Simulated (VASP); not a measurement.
**From one sheet to two: 1T-CdCl2 monolayer**

What are the lattice, gap and band positions of 1T-CdCl2 monolayer, and what does a second sheet change?

Method: r2SCAN with rVV10; plane waves and PAW (Cd, Cl), in the first sound run; inputs show where later runs differ, in VASP 6.6.1.

This is a report of a sequence of runs, with most program output left out.

### 1. Starting point

The cell holds 3 atoms: 1 Cd and 2 Cl. Its edges and angles: a = 3.900 Å, b = 3.900 Å, c = 22.000 Å, α = 90.0°, β = 90.0°, γ = 120.0°. Vacuum lies along c.

### 2. Relaxing the monolayer

The sheet's cell relaxes in its plane with the atoms, while the vacuum is kept.

INCAR

```
SYSTEM = CdCl2
PREC = Normal
ENCUT = 360
EDIFF = 1E-06
NELM = 120
ISMEAR = 0
SIGMA = 0.03
LREAL = .FALSE.
ALGO = Normal
METAGGA = R2SCAN
LUSE_VDW = .TRUE.
IVDW_NL = 2
BPARAM = 11.95
CPARAM = 0.0093
LASPH = .TRUE.
NBANDS = 19
LORBIT = 11
LWAVE = .FALSE.
LCHARG = .FALSE.
KPAR = 4
IBRION = 2
NSW = 50
ISIF = 3
EDIFFG = -0.015
POTIM = 0.4
IDIPOL = 3
LDIPOL = .TRUE.
DIPOL = 0.5 0.5 0.5
LATTICE_CONSTRAINTS = .TRUE. .TRUE. .FALSE.
```

POSCAR

```
CdCl2
1.0
    3.9000000000      0.0000000000      0.0000000000
   -1.9500000000      3.3774990748      0.0000000000
    0.0000000000      0.0000000000     22.0000000000
Cd Cl
1 2
Direct
    0.0000000000      0.0000000000      0.5000000000
    0.3333333333      0.6666666667      0.4318181818
    0.6666666667      0.3333333333      0.5681818182
```

KPOINTS

```
Automatic mesh
0
Gamma
9 9 1
0 0 0
```

The projector-augmented-wave data sets are Cd and Cl (PBE family, release 64).

The run is started by

```sh
$ mpirun -np 4 vasp_std
```

Elapsed: 5.8 min, on 4 MPI ranks of Intel Xeon 6975P-C (Granite Rapids), shared host; peak memory 1.4 GiB; 22 min of CPU time.

The gap is read on the k-mesh alone, so it is an upper bound where the band edges lie off the mesh. The PAW data sets were made with PBE, which is usual practice but a small mismatch for other functionals. The run keeps the 12 symmetry operations of its start, so it cannot find a distortion of lower symmetry.

Step by step:

| step | energy less that of the first step (eV) | largest force (eV/Å) | pressure (GPa) | volume (Å³) |
| --- | --- | --- | --- | --- |
| 1 | 0.0000 | 0.4919 | -0.94 | 289.79 |
| 2 | -0.0586 | 0.1442 | -0.23 | 277.12 |
| 3 | -0.0609 | 0.0572 | -0.05 | 274.40 |
| 4 | -0.0609 | 0.0475 | -0.03 | 274.10 |
| 5 | -0.0611 | 0.0421 | -0.03 | 274.40 |
| 6 | -0.0618 | 0.0212 | -0.02 | 275.31 |
| 7 | -0.0620 | 0.0239 | 0.00 | 277.14 |
| 8 | -0.0621 | 0.0099 | -0.01 | 276.56 |

| cell as run | before | after | change |
| --- | --- | --- | --- |
| a (Å) | 3.900 | 3.810 | -2.3 % |
| b (Å) | 3.900 | 3.810 | -2.3 % |

The atoms that moved most (Å, along periodic axes as changes of fractional coordinates times the final cell, across vacuum about the mean position):

| atom | dx | dy | dz | length |
| --- | --- | --- | --- | --- |
| Cl2 | 0.000 | 0.000 | 0.042 | 0.042 |
| Cl3 | 0.000 | 0.000 | -0.042 | 0.042 |

The relaxed structure:

```xyz
3
Lattice="3.8099 0.0000 0.0000 -1.9050 3.2995 0.0000 0.0000 0.0000 22.0000" Properties=species:S:1:pos:R:3
Cd    0.0000    0.0000   11.0000
Cl    0.0000    2.1997    9.5419
Cl    1.9050    1.0998   12.4581
```

This step gave:

```yaml
electronic_cycles: 71
electrons: 26
free_energy_toten: -35.26 eV
fermi_energy: -6.154 eV
metallic: no
dipole_moment: 0, 0, 0 e·Å
gap_on_the_k_mesh: 4.666 eV
least_direct_gap_on_the_k_mesh: 4.666 eV
```

The run ended after 8 ionic steps, 0.062 eV below its first step, once forces and stress met EDIFFG = -0.015.

### 3. A second relaxation

The plane waves were chosen for the start cell, so the relaxation is repeated from its end.

INCAR: that of step 2 with these lines changed.

```diff
@@ -21,3 +21,3 @@
 IBRION = 2
-NSW = 50
+NSW = 30
 ISIF = 3
```

POSCAR

```
CdCl2
1.0
    3.8099482880      0.0000000000      0.0000000000
   -1.9049741440      3.2995120046      0.0000000000
    0.0000000000      0.0000000000     22.0000000000
Cd Cl
1 2
Direct
    0.0000000000      0.0000000000      0.5000000000
    0.3333333333      0.6666666667      0.4337204717
    0.6666666667      0.3333333333      0.5662795283
```

KPOINTS is that of step 2.

The run is started by

```sh
$ mpirun -np 4 vasp_std
```

Elapsed: 2.2 min, on 4 MPI ranks; peak memory 1.4 GiB.

Little changed from the start: no atom moved by 0.005 Å and no cell edge by 0.1 %.

Numbers from this step:

- electronic cycles: 30
- free energy (TOTEN): -35.25 eV
- Fermi energy: -6.157 eV
- gap on the k-mesh: 4.659 eV
- least direct gap on the k-mesh: 4.659 eV

The run ended after 2 ionic steps, 0.000 eV below its first step, once forces and stress met EDIFFG = -0.015.

### 4. Vacuum level and density of states

A static run writes the electrostatic potential without exchange and correlation (LVHAR), which is flat in the vacuum and gives the level to count from. The dipole correction cancels the field that unlike faces would set up across the vacuum.

INCAR

```
SYSTEM = CdCl2
PREC = Normal
ENCUT = 360
EDIFF = 1E-06
NELM = 120
ISMEAR = 0
SIGMA = 0.03
LREAL = .FALSE.
ALGO = Normal
METAGGA = R2SCAN
LUSE_VDW = .TRUE.
IVDW_NL = 2
BPARAM = 11.95
CPARAM = 0.0093
LASPH = .TRUE.
NBANDS = 19
LORBIT = 11
LWAVE = .FALSE.
LCHARG = .TRUE.
IDIPOL = 3
LDIPOL = .TRUE.
DIPOL = 0.5 0.5 0.5
LVHAR = .TRUE.
LVACPOTAV = .TRUE.
NEDOS = 1500
LELF = .TRUE.
```

POSCAR

```
CdCl2
1.0
    3.8125376227      0.0000000000      0.0000000000
   -1.9062688113      3.3017544342      0.0000000000
    0.0000000000      0.0000000000     22.0000000000
Cd Cl
1 2
Direct
    0.0000000000      0.0000000000      0.5000000000
    0.3333333333      0.6666666667      0.4337046098
    0.6666666667      0.3333333333      0.5662953902
```

KPOINTS is that of step 3.

KPOINTS_OPT

```
Line mode
14
Line-mode
Reciprocal
  0.00000000   0.00000000   0.00000000 GAMMA
  0.50000000   0.00000000   0.00000000 M

  0.50000000   0.00000000   0.00000000 M
  0.33333333   0.33333333   0.00000000 K

  0.33333333   0.33333333   0.00000000 K
  0.00000000   0.00000000   0.00000000 GAMMA
```

The run is started by

```sh
$ mpirun -np 4 vasp_std
```

Wall time 73 s (4 MPI ranks); peak memory 0.75 GiB.

Numbers from this step:

```yaml
electronic_cycles: 21
fermi_energy: -6.160 eV
least_gap_on_mesh_and_path: 4.659 eV
least_direct_gap_on_mesh_and_path: 4.659 eV
vacuum_levels: 2.038, 2.038 eV
ionisation_potentials_of_the_upper_and_lower_face: 8.335, 8.335 eV
electron_affinities_of_the_upper_and_lower_face: 3.676, 3.676 eV
```

The electronic bands at the labelled points (eV, zero at the valence-band top; v1 is the highest filled band, c1 the lowest empty one):

| point | v4 | v3 | v2 | v1 | c1 | c2 | c3 | c4 |
| --- | --- | --- | --- | --- | --- | --- | --- | --- |
| Γ | -0.57 | -0.57 | 0.00 | 0.00 | 4.66 | 6.95 | 8.36 | 8.46 |
| 0.54 of the way | -1.04 | -1.04 | -0.42 | -0.06 | 5.67 | 7.90 | 9.18 | 9.34 |
| M | -1.42 | -1.33 | -0.22 | -0.09 | 5.46 | 7.73 | 9.91 | 10.21 |
| 0.54 of the way | -1.79 | -1.43 | -0.35 | -0.23 | 5.82 | 8.47 | 9.72 | 10.49 |
| K | -2.08 | -1.78 | -0.34 | -0.34 | 6.03 | 9.23 | 9.23 | 10.66 |
| 0.54 of the way | -1.45 | -0.78 | -0.31 | -0.30 | 5.75 | 8.53 | 8.65 | 9.36 |
| Γ | -0.57 | -0.57 | 0.00 | 0.00 | 4.66 | 6.95 | 8.36 | 8.46 |

Of the projections kept (Cd, Cl), the largest for each band there; the rest of the weight can lie on other orbitals:

| point | v4 | v3 | v2 | v1 | c1 | c2 | c3 | c4 |
| --- | --- | --- | --- | --- | --- | --- | --- | --- |
| Γ | Cl 0.97 | Cl 0.97 | Cl 0.87 | Cl 0.87 | Cd 0.51 | Cd 0.62 | Cl 0.67 | Cl 0.65 |
| M | Cl 0.94 | Cl 0.95 | Cl 0.88 | Cl 0.87 | Cd 0.68 | Cd 0.53 | Cd 0.76 | Cd 0.76 |
| K | Cl 0.85 | Cl 0.93 | Cl 0.89 | Cl 0.89 | Cd 0.61 | Cl 0.51 | Cl 0.51 | Cl 0.51 |
| Γ | Cl 0.97 | Cl 0.97 | Cl 0.87 | Cl 0.87 | Cd 0.51 | Cd 0.62 | Cl 0.67 | Cl 0.65 |

Zero at the Fermi level. Table of planar average of the electrostatic potential by height:

| height (Å) | planar average of the electrostatic potential (eV) |
| --- | --- |
| 0 | 8.20 |
| 1 | 8.20 |
| 2 | 8.20 |
| 3 | 8.20 |
| 4 | 8.20 |
| 5 | 8.20 |
| 6 | 8.20 |
| 7 | 8.19 |
| 8 | 8.01 |
| 9 | 1.67 |
| 10 | -2.86 |
| 11 | -0.208 |
| 12 | -2.86 |
| 13 | 1.67 |
| 14 | 8.01 |
| 15 | 8.19 |
| 16 | 8.20 |
| 17 | 8.20 |
| 18 | 8.20 |
| 19 | 8.20 |
| 20 | 8.20 |
| 21 | 8.20 |

Density of states in the PAW spheres, an atom over height of the layer and energy from the Fermi level.

Ten even steps from '_' (0.00 states/eV) to '@' (2.66 states/eV), each cell a mean:
```
______
______
..__..
@@::@@
##..##
--__--
--__--
++__++
==__==
--__--
..__..
..__..
::__::
......
::..::
::::::
______
______
______
______
______
______
```
Columns: height of the layer (Å) from 9.5 to 12.5; rows upwards: energy from the Fermi level (eV) from -4.9 to 0.5.

ELF in the ca plane at fractional y = 0.000, with atoms of Cd within 0.2 Å of it. It is the smooth field of the valence electrons, not physical close to the nuclei.

Ten even steps from '0' (0.00) to '9' (0.77), each cell a mean:
```
00000000000000000000012000220000000000000000
00000000000000000011112222211110000000000000
00000000000000001245531121135542113000000000
00000000000000112578974111378875200100000000
00000000000000013689996201699986410100000000
00000000000000013589985101589986311000000000
00000000000002111467752111257763100000000000
00000000000000000123211222112321000000000000
00000000000000000000012101211000000000000000
00000000000000000000022010220000000000000000
```
Columns run along c (16.0 Å, from fractional 0.10 to 0.83 of the cell), rows up along a (3.8 Å). Atoms in or near the plane, at fractional coordinates: Cd at (0.50, 0.00).

Valence density in the ca plane at fractional y = 0.000, with atoms of Cd within 0.2 Å of it. It is the smooth field of the valence electrons, not physical close to the nuclei.

Ten steps, logarithmic in the rise over the least value, from '0' (0.00 × 1e0 e/Å³) to '9' (8.95 × 1e0 e/Å³), each cell a mean:
```
00000000000000000000136898621000000000000000
00000000000000000000124676421000000000000000
00000000000000000011222333222110000000000000
00000000000000000012222111222210000000000000
00000000000000000122332111233221000000000000
00000000000000000112332111233210000000000000
00000000000000000012222222222210000000000000
00000000000000000001123454321100000000000000
00000000000000000000125787521000000000000000
00000000000000000000136999631000000000000000
```
Columns run along c (16.0 Å, from fractional 0.10 to 0.83 of the cell), rows up along a (3.8 Å). Atoms in or near the plane, at fractional coordinates: Cd at (0.50, 0.00).

The map of layer states is cut here 0.5 eV above the Fermi level, so it leaves out the states above that, and it starts at -5 eV, leaving out a taller peak below that would set the scale.

The vacuum level lies 8.34 eV above the highest filled level at the upper face; both faces agree, as the slab has next to no dipole.

The program found no field-free point at its default tolerance, but its printed level agrees with the flat part of the planar average.

### 5. The slab in a field, field -0.1

A field across the slab, with the atoms held, gives the electronic response: the dipole changes linearly with the field, and the energy has a linear term from the slab's own dipole and a quadratic one from its polarisability.

INCAR: that of step 4 with these lines changed.

```diff
@@ -18,3 +18,4 @@
 LWAVE = .FALSE.
-LCHARG = .TRUE.
+LCHARG = .FALSE.
+KPAR = 4
 IDIPOL = 3
@@ -22,5 +23,2 @@
 DIPOL = 0.5 0.5 0.5
-LVHAR = .TRUE.
-LVACPOTAV = .TRUE.
-NEDOS = 1500
-LELF = .TRUE.
+EFIELD = -0.1
```

POSCAR is that of step 4.

KPOINTS is that of step 4.

The run is started by

```sh
$ mpirun -np 4 vasp_std
```

Elapsed: 1.7 min, on 4 MPI ranks; peak memory 1.4 GiB.

This step gave:

```yaml
electronic_cycles: 24
fermi_energy: -6.119 eV
dipole_moment: 0, 0, -0.02736 e·Å
gap_on_the_k_mesh: 4.657 eV
least_direct_gap_on_the_k_mesh: 4.657 eV
```

Force by atom:

| atom | x (eV/Å) | y (eV/Å) | z (eV/Å) | size |
| --- | --- | --- | --- | --- |
| Cd1 | 0.0000 | 0.0000 | 0.0548 | 0.0548 |
| Cl2 | 0.0000 | 0.0000 | -0.0253 | 0.0253 |
| Cl3 | 0.0000 | 0.0000 | -0.0295 | 0.0295 |

VASP counts the dipole in electrons times Å, so a positive number points the physical dipole along −c. A positive EFIELD is likewise a physical field along −c.

Energy at zero smearing: -35.25397 eV.

### 6. The slab in a field, field 0.1

INCAR: that of step 5 with these lines changed.

```diff
@@ -23,2 +23,2 @@
 DIPOL = 0.5 0.5 0.5
-EFIELD = -0.1
+EFIELD = 0.1
```

POSCAR is that of step 5.

KPOINTS is that of step 5.

The run is started by

```sh
$ mpirun -np 4 vasp_std
```

Wall time 87 s (4 MPI ranks); peak memory 1.4 GiB; 5.8 min of CPU time.

Numbers from this step:

```yaml
dipole_moment: 0, 0, 0.02737 e·Å
```

Energy at zero smearing: -35.25397 eV.

### 7. With spin-orbit coupling

This step: r2SCAN with rVV10, spin-orbit coupling; plane waves and PAW (Cd, Cl) (VASP 6.6.1).

For heavy elements spin-orbit coupling shifts the highest filled levels.

INCAR: that of step 6 with these lines changed.

```diff
@@ -15,4 +15,7 @@
 LASPH = .TRUE.
-NBANDS = 19
-LORBIT = 11
+LNONCOLLINEAR = .TRUE.
+MAGMOM = 0 0 0 0 0 0 0 0 0
+NBANDS = 38
+GGA_COMPAT = .FALSE.
+LSORBIT = .TRUE.
 LWAVE = .FALSE.
@@ -23,2 +26 @@
 DIPOL = 0.5 0.5 0.5
-EFIELD = 0.1
```

POSCAR is that of step 6.

KPOINTS is that of step 6.

KPOINTS_OPT is that of step 4.

The run is started by

```sh
$ mpirun -np 4 vasp_ncl
```

Elapsed: 7.9 min, on 4 MPI ranks; peak memory 2.6 GiB; 32 min of CPU time.

This step gave:

```yaml
electronic_cycles: 34
free_energy_toten: -35.28 eV
fermi_energy: -6.068 eV
least_gap_on_mesh_and_path: 4.634 eV
least_direct_gap_on_mesh_and_path: 4.634 eV
dipole_moment: 0, 0, 0 e·Å
```

On-site spin-orbit energy by atom:

| atom | on-site spin-orbit energy (eV) |
| --- | --- |
| Cd1 | -0.0481 |
| Cl2 | -0.0031 |
| Cl3 | -0.0031 |

The electronic bands at the labelled points (eV, zero at the valence-band top; v1 is the highest filled band, c1 the lowest empty one):

| point | v4 | v3 | v2 | v1 | c1 | c2 | c3 | c4 |
| --- | --- | --- | --- | --- | --- | --- | --- | --- |
| Γ | -0.05 | -0.05 | 0.00 | 0.00 | 4.63 | 4.63 | 6.92 | 6.92 |
| 0.54 of the way | -0.45 | -0.45 | -0.08 | -0.08 | 5.64 | 5.64 | 7.87 | 7.87 |
| M | -0.25 | -0.25 | -0.11 | -0.11 | 5.44 | 5.44 | 7.70 | 7.70 |
| 0.54 of the way | -0.38 | -0.38 | -0.25 | -0.25 | 5.80 | 5.80 | 8.44 | 8.44 |
| K | -0.38 | -0.38 | -0.35 | -0.35 | 6.01 | 6.01 | 9.13 | 9.13 |
| 0.54 of the way | -0.34 | -0.34 | -0.31 | -0.31 | 5.72 | 5.72 | 8.48 | 8.48 |
| Γ | -0.05 | -0.05 | 0.00 | 0.00 | 4.63 | 4.63 | 6.92 | 6.92 |

On this path the gap is direct, 4.63 eV, with the valence top at Γ and the conduction bottom at Γ.

### 8. A rigid stacking

This step: r2SCAN with rVV10; plane waves and PAW (Cd, Cl) (VASP 6.6.1).

System of this step: bilayer of 1T-CdCl2 monolayer. The cell holds 6 atoms: 2 Cd and 4 Cl. Cell: a = 3.813 Å, b = 3.813 Å, c = 25.934 Å, α = 90.0°, β = 90.0°, γ = 120.0°. upper sheet same orientation, shifted by (0.00, 0.00). Vacuum lies along c.

Two rigid sheets are set at a typed distance in several high-symmetry stackings, to find where to start. The upper sheet is shifted or turned in the plane and never flipped over.

INCAR: that of step 7 with these lines changed.

```diff
@@ -3,3 +3,3 @@
 ENCUT = 360
-EDIFF = 1E-06
+EDIFF = 1E-05
 NELM = 120
@@ -15,7 +15,4 @@
 LASPH = .TRUE.
-LNONCOLLINEAR = .TRUE.
-MAGMOM = 0 0 0 0 0 0 0 0 0
-NBANDS = 38
-GGA_COMPAT = .FALSE.
-LSORBIT = .TRUE.
+NBANDS = 32
+LORBIT = 11
 LWAVE = .FALSE.
```

POSCAR

```
CdCl2
1.0
    3.8125376227      0.0000000000      0.0000000000
   -1.9062688113      3.3017544342      0.0000000000
    0.0000000000      0.0000000000     25.9339943376
Cd Cl
2 4
Direct
    0.0000000000      0.0000000000      0.3839940100
    0.0000000000      0.0000000000      0.6160059900
    0.3333333300      0.6666666700      0.3277551400
    0.6666666700      0.3333333300      0.4402328900
    0.3333333300      0.6666666700      0.5597671100
    0.6666666700      0.3333333300      0.6722448600
```

KPOINTS is that of step 7.

The run is started by

```sh
$ mpirun -np 4 vasp_std
```

Elapsed: 93 s, on 4 MPI ranks; peak memory 1.5 GiB.

Numbers from this step:

```
electronic cycles              : 21
electrons                      : 52
free energy (TOTEN)            : -70.6461 eV
Fermi energy                   : -4.667 eV
gap on the k-mesh              : 4.424 eV
least direct gap on the k-mesh : 4.424 eV
```

Energy at zero smearing: -70.64606 eV.

### 9. A rigid stacking

INCAR is that of step 8.

POSCAR

```
CdCl2
1.0
    3.8125376227      0.0000000000      0.0000000000
   -1.9062688113      3.3017544342      0.0000000000
    0.0000000000      0.0000000000     25.9339943376
Cd Cl
2 4
Direct
    0.0000000000      0.0000000000      0.3839940100
    0.3333333300      0.6666666700      0.6160059900
    0.3333333300      0.6666666700      0.3277551400
    0.6666666700      0.3333333300      0.4402328900
    0.6666666700      0.3333333300      0.5597671100
    0.0000000000      1.0000000000      0.6722448600
```

KPOINTS is that of step 8.

The run is started by

```sh
$ mpirun -np 4 vasp_std
```

The job ended after 67 s (4 MPI ranks; peak memory 1.5 GiB).

Energy at zero smearing: -70.51134 eV.

### 10. A rigid stacking

INCAR is that of step 9.

POSCAR

```
CdCl2
1.0
    3.8125376227      0.0000000000      0.0000000000
   -1.9062688113      3.3017544342      0.0000000000
    0.0000000000      0.0000000000     25.9339943376
Cd Cl
2 4
Direct
    0.0000000000      0.0000000000      0.3839940100
    0.6666666700      0.3333333300      0.6160059900
    0.3333333300      0.6666666700      0.3277551400
    0.6666666700      0.3333333300      0.4402328900
    1.0000000000      0.0000000000      0.5597671100
    0.3333333300      0.6666666700      0.6722448600
```

KPOINTS is that of step 9.

The run is started by

```sh
$ mpirun -np 4 vasp_std
```

Elapsed: 75 s, on 4 MPI ranks; peak memory 1.5 GiB.

Energy at zero smearing: -70.64879 eV.

### 11. A rigid stacking

INCAR is that of step 10.

POSCAR

```
CdCl2
1.0
    3.8125376227      0.0000000000      0.0000000000
   -1.9062688113      3.3017544342      0.0000000000
    0.0000000000      0.0000000000     25.9339943376
Cd Cl
2 4
Direct
    0.0000000000      0.0000000000      0.3839940100
    0.0000000000      0.0000000000      0.6160059900
    0.3333333300      0.6666666700      0.3277551400
    0.6666666700      0.3333333300      0.4402328900
    0.6666666700      0.3333333300      0.5597671100
    0.3333333300      0.6666666700      0.6722448600
```

KPOINTS is that of step 10.

The run is started by

```sh
$ mpirun -np 4 vasp_std
```

It took 84 s on 4 MPI ranks; peak memory 1.5 GiB.

Energy at zero smearing: -70.51094 eV.

### 12. A rigid stacking

INCAR is that of step 11.

POSCAR

```
CdCl2
1.0
    3.8125376227      0.0000000000      0.0000000000
   -1.9062688113      3.3017544342      0.0000000000
    0.0000000000      0.0000000000     25.9339943376
Cd Cl
2 4
Direct
    0.0000000000      0.0000000000      0.3839940100
    0.3333333300      0.6666666700      0.6160059900
    0.3333333300      0.6666666700      0.3277551400
    0.6666666700      0.3333333300      0.4402328900
    0.0000000000      1.0000000000      0.5597671100
    0.6666666700      0.3333333300      0.6722448600
```

KPOINTS is that of step 11.

The run is started by

```sh
$ mpirun -np 4 vasp_std
```

Elapsed: 82 s, on 4 MPI ranks; peak memory 1.5 GiB; 5.4 min of CPU time.

Energy at zero smearing: -70.64750 eV.

(Part 1 of 2 ends here.)

[Lines on the potential files, build, host, timing and source positions are cut from VASP's logs without a mark.]

[Logs are printed without paths, hosts, clocks, repeated set-up lines and the standing remarks that a program may print on its own settings, such as how far it seeks lower states.]

[Hosts, paths, dates, database ids (printed as entryN), source tags and the programs' standing remarks are cut or masked in the printed files.]

[Runs that stopped without an error message from VASP are left out.]

[In band tables of VASP the shares of atoms and orbitals are scaled to a sum of 1 inside the atoms' spheres.]
